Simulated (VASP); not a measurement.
OSZICAR of a VASP run on SrCl2 (fluorite):

OSZICAR:
```
...
       N       E                     dE             d eps       ncg     rms          rms(c)
RMM:   1    -0.515955059099E+00   -0.51596E+00   -0.14495E+00  1045   0.421E+00
RMM:   2    -0.539953212840E+00   -0.23998E-01   -0.63642E-02  1120   0.107E+00
RMM:   3    -0.543827554785E+00   -0.38743E-02   -0.94398E-03  1170   0.342E-01
RMM:   4    -0.544440080916E+00   -0.61253E-03   -0.15289E-03  1188   0.129E-01
RMM:   5    -0.544533626462E+00   -0.93546E-04   -0.26631E-04  1172   0.517E-02
RMM:   6    -0.544551226619E+00   -0.17600E-04   -0.54609E-05  1159   0.226E-02
RMM:   7    -0.544554882893E+00   -0.36563E-05   -0.95481E-05  1162   0.949E-03
RMM:   8    -0.544555470105E+00   -0.58721E-06   -0.64315E-05  1105   0.379E-03
RMM:   9    -0.544555561737E+00   -0.91632E-07   -0.14552E-06  1080   0.159E-03
RMM:  10    -0.544555578065E+00   -0.16329E-07   -0.11833E-05  1050   0.653E-04
RMM:  11    -0.544555579897E+00   -0.18318E-08   -0.70949E-07   933   0.260E-04
RMM:  12    -0.544555580352E+00   -0.45512E-09   -0.17542E-06   830   0.130E-04
RMM:  13    -0.544555577695E+00    0.26575E-08   -0.18491E-09   680   0.764E-05
 Linear response to external field (no local field effect), progress :
  Direction:   2
       N       E                     dE             d eps       ncg     rms          rms(c)
RMM:   1    -0.466353913824E+00   -0.46635E+00   -0.12136E+00  1054   0.410E+00
RMM:   2    -0.488150637771E+00   -0.21797E-01   -0.60033E-02  1121   0.103E+00
RMM:   3    -0.491802304964E+00   -0.36517E-02   -0.89835E-03  1161   0.334E-01
RMM:   4    -0.492394379872E+00   -0.59207E-03   -0.14175E-03  1179   0.125E-01
RMM:   5    -0.492480245514E+00   -0.85866E-04   -0.24818E-04  1163   0.501E-02
RMM:   6    -0.492496508228E+00   -0.16263E-04   -0.50108E-05  1151   0.218E-02
RMM:   7    -0.492499801627E+00   -0.32934E-05   -0.63797E-05  1143   0.917E-03
RMM:   8    -0.492500350216E+00   -0.54859E-06   -0.72784E-05  1098   0.374E-03
RMM:   9    -0.492500434775E+00   -0.84559E-07   -0.32668E-06  1054   0.154E-03
RMM:  10    -0.492500452007E+00   -0.17232E-07   -0.12816E-05  1037   0.658E-04
RMM:  11    -0.492500454734E+00   -0.27277E-08   -0.29057E-07   940   0.264E-04
RMM:  12    -0.492500455485E+00   -0.75080E-09   -0.21952E-06   844   0.132E-04
RMM:  13    -0.492500456368E+00   -0.88291E-09    0.51215E-09   679   0.801E-05
 Linear response to external field (no local field effect), progress :
  Direction:   3
       N       E                     dE             d eps       ncg     rms          rms(c)
RMM:   1    -0.521441680516E+00   -0.52144E+00   -0.15435E+00  1016   0.419E+00
RMM:   2    -0.537793858305E+00   -0.16352E-01   -0.48725E-02  1072   0.946E-01
RMM:   3    -0.540743759968E+00   -0.29499E-02   -0.63089E-03  1099   0.273E-01
RMM:   4    -0.541123730276E+00   -0.37997E-03   -0.98203E-04  1131   0.965E-02
RMM:   5    -0.541181722634E+00   -0.57992E-04   -0.16278E-04  1119   0.376E-02
RMM:   6    -0.541191809557E+00   -0.10087E-04   -0.32079E-05  1092   0.156E-02
RMM:   7    -0.541193870509E+00   -0.20610E-05   -0.46163E-05  1031   0.665E-03
RMM:   8    -0.541194233399E+00   -0.36289E-06   -0.10952E-05   983   0.258E-03
RMM:   9    -0.541194279733E+00   -0.46334E-07   -0.16607E-05   970   0.109E-03
RMM:  10    -0.541194288526E+00   -0.87931E-08   -0.16513E-06   918   0.446E-04
RMM:  11    -0.541194288832E+00   -0.30601E-09   -0.33345E-06   838   0.193E-04
RMM:  12    -0.541194289075E+00   -0.24305E-09   -0.22866E-07   751   0.102E-04
RMM:  13    -0.541194288601E+00    0.47429E-09   -0.43622E-07   633   0.698E-05
RMM:  14    -0.541194288494E+00    0.10668E-09    0.31403E-08   513   0.599E-05
 Linear response to external field, progress :
  Direction:   1
       N       E                     dE             d eps       ncg     rms          rms(c)
RMM:   1    -0.501481310047E+00   -0.50148E+00   -0.14045E+00  1909   0.417E+00
RMM:   2    -0.521999527978E+00   -0.20518E-01   -0.57733E-02  2018   0.101E+00    0.190E+00
RMM:   3    -0.469111986333E+00    0.52888E-01   -0.13005E-01  1730   0.175E+00    0.994E-01
RMM:   4    -0.485532779323E+00   -0.16421E-01   -0.68814E-02  1858   0.132E+00    0.370E-01
RMM:   5    -0.507419296669E+00   -0.21887E-01   -0.54958E-03  1962   0.457E-01    0.569E-02
RMM:   6    -0.507761073173E+00   -0.34178E-03   -0.14226E-03  2109   0.153E-01    0.384E-02
RMM:   7    -0.509300931298E+00   -0.15399E-02   -0.27562E-04  2023   0.726E-02    0.162E-02
RMM:   8    -0.509641364466E+00   -0.34043E-03   -0.17891E-04  2175   0.321E-02    0.638E-03
RMM:   9    -0.509754315729E+00   -0.11295E-03   -0.31978E-05  2084   0.156E-02    0.267E-03
RMM:  10    -0.509767832686E+00   -0.13517E-04   -0.22323E-05  2212   0.713E-03    0.192E-03
RMM:  11    -0.509765270751E+00    0.25619E-05   -0.92355E-06  2110   0.369E-03    0.625E-04
RMM:  12    -0.509758261898E+00    0.70089E-05   -0.39357E-06  2199   0.186E-03    0.228E-04
RMM:  13    -0.509757652992E+00    0.60891E-06   -0.81275E-07  2162   0.764E-04    0.250E-04
RMM:  14    -0.509758378422E+00   -0.72543E-06   -0.15646E-06  2076   0.283E-04    0.472E-05
RMM:  15    -0.509758415064E+00   -0.36642E-07   -0.71415E-08  1642   0.115E-04    0.268E-05
RMM:  16    -0.509758562722E+00   -0.14766E-06   -0.24052E-07  1431   0.796E-05    0.149E-05
RMM:  17    -0.509758535178E+00    0.27543E-07    0.14581E-08   950   0.581E-05    0.591E-06
 Linear response to external field, progress :
  Direction:   2
       N       E                     dE             d eps       ncg     rms          rms(c)
RMM:   1    -0.501133094086E+00   -0.50113E+00   -0.14010E+00  1923   0.417E+00
RMM:   2    -0.521974437868E+00   -0.20841E-01   -0.57570E-02  2037   0.102E+00    0.190E+00
RMM:   3    -0.469098053086E+00    0.52876E-01   -0.12999E-01  1735   0.175E+00    0.993E-01
RMM:   4    -0.485558279833E+00   -0.16460E-01   -0.69426E-02  1864   0.132E+00    0.370E-01
RMM:   5    -0.507497346232E+00   -0.21939E-01   -0.55353E-03  1975   0.459E-01    0.574E-02
RMM:   6    -0.507766997967E+00   -0.26965E-03   -0.14598E-03  2125   0.156E-01    0.387E-02
RMM:   7    -0.509254311585E+00   -0.14873E-02   -0.28589E-04  2037   0.734E-02    0.170E-02
RMM:   8    -0.509654660380E+00   -0.40035E-03   -0.12197E-04  2176   0.335E-02    0.636E-03
RMM:   9    -0.509750879302E+00   -0.96219E-04   -0.64002E-05  2107   0.169E-02    0.295E-03
RMM:  10    -0.509767015439E+00   -0.16136E-04   -0.17695E-05  2240   0.757E-03    0.212E-03
RMM:  11    -0.509769057048E+00   -0.20416E-05   -0.14359E-05  2173   0.344E-03    0.135E-03
RMM:  12    -0.509760128104E+00    0.89289E-05   -0.26957E-06  2136   0.261E-03    0.373E-04
RMM:  13    -0.509758821644E+00    0.13065E-05   -0.24424E-06  2243   0.105E-03    0.241E-04
RMM:  14    -0.509758136790E+00    0.68485E-06   -0.22917E-06  1941   0.328E-04    0.190E-04
RMM:  15    -0.509757545100E+00    0.59169E-06   -0.10849E-06  1918   0.178E-04    0.864E-05
RMM:  16    -0.509758083398E+00   -0.53830E-06   -0.22221E-07  1487   0.918E-05    0.507E-05
RMM:  17    -0.509758263587E+00   -0.18019E-06   -0.12238E-07  1149   0.706E-05    0.203E-05
RMM:  18    -0.509758344226E+00   -0.80639E-07   -0.18395E-08   962   0.654E-05    0.748E-06
 Linear response to external field, progress :
  Direction:   3
       N       E                     dE             d eps       ncg     rms          rms(c)
RMM:   1    -0.501136208370E+00   -0.50114E+00   -0.14011E+00  1919   0.417E+00
RMM:   2    -0.521974096395E+00   -0.20838E-01   -0.57595E-02  2038   0.102E+00    0.190E+00
RMM:   3    -0.469098518939E+00    0.52876E-01   -0.12997E-01  1732   0.175E+00    0.993E-01
RMM:   4    -0.485562123346E+00   -0.16464E-01   -0.69482E-02  1864   0.132E+00    0.370E-01
RMM:   5    -0.507488787894E+00   -0.21927E-01   -0.55424E-03  1977   0.459E-01    0.574E-02
RMM:   6    -0.507768430012E+00   -0.27964E-03   -0.14637E-03  2121   0.156E-01    0.387E-02
RMM:   7    -0.509256040535E+00   -0.14876E-02   -0.29235E-04  2046   0.732E-02    0.171E-02
RMM:   8    -0.509657242056E+00   -0.40120E-03   -0.14355E-04  2173   0.330E-02    0.626E-03
RMM:   9    -0.509747100461E+00   -0.89858E-04   -0.29309E-05  2111   0.168E-02    0.297E-03
RMM:  10    -0.509764946867E+00   -0.17846E-04   -0.22214E-05  2250   0.733E-03    0.216E-03
RMM:  11    -0.509767221132E+00   -0.22743E-05   -0.36179E-06  2197   0.326E-03    0.169E-03
RMM:  12    -0.509761591445E+00    0.56297E-05   -0.58012E-06  2112   0.289E-03    0.640E-04
RMM:  13    -0.509760223670E+00    0.13678E-05    0.10933E-06  2259   0.110E-03    0.280E-04
RMM:  14    -0.509758912246E+00    0.13114E-05   -0.11976E-06  2026   0.354E-04    0.172E-04
RMM:  15    -0.509757669758E+00    0.12425E-05   -0.15049E-07  1807   0.172E-04    0.106E-04
RMM:  16    -0.509758104286E+00   -0.43453E-06   -0.19168E-07  1465   0.900E-05    0.558E-05
RMM:  17    -0.509758285988E+00   -0.18170E-06   -0.28325E-08  1117   0.684E-05    0.260E-05
RMM:  18    -0.509758389235E+00   -0.10325E-06   -0.16056E-08   999   0.652E-05    0.106E-05
RMM:  19    -0.509758393382E+00   -0.41473E-08   -0.24707E-10   878   0.629E-05    0.358E-06
```

**Question.** Which electronic solver shows in the log?

**Answer.** The RMM lines are from the solver for the linear response to an electric field. They don't tell the ground state's solver: the INCAR had ALGO = Normal, which is blocked Davidson.

**Question.** Did the response to the field converge?

**Answer.** Yes, the calculation finished and met its thresholds. The E column in these blocks belongs to the response and is not the crystal's total energy. It stopped with EDIFF = 1E-8, NELM = 100 (PBE GGA, plane waves, VASP's PBE PAW potentials (set 64)).

The compound is SrCl2 in the fluorite structure. It was relaxed first.
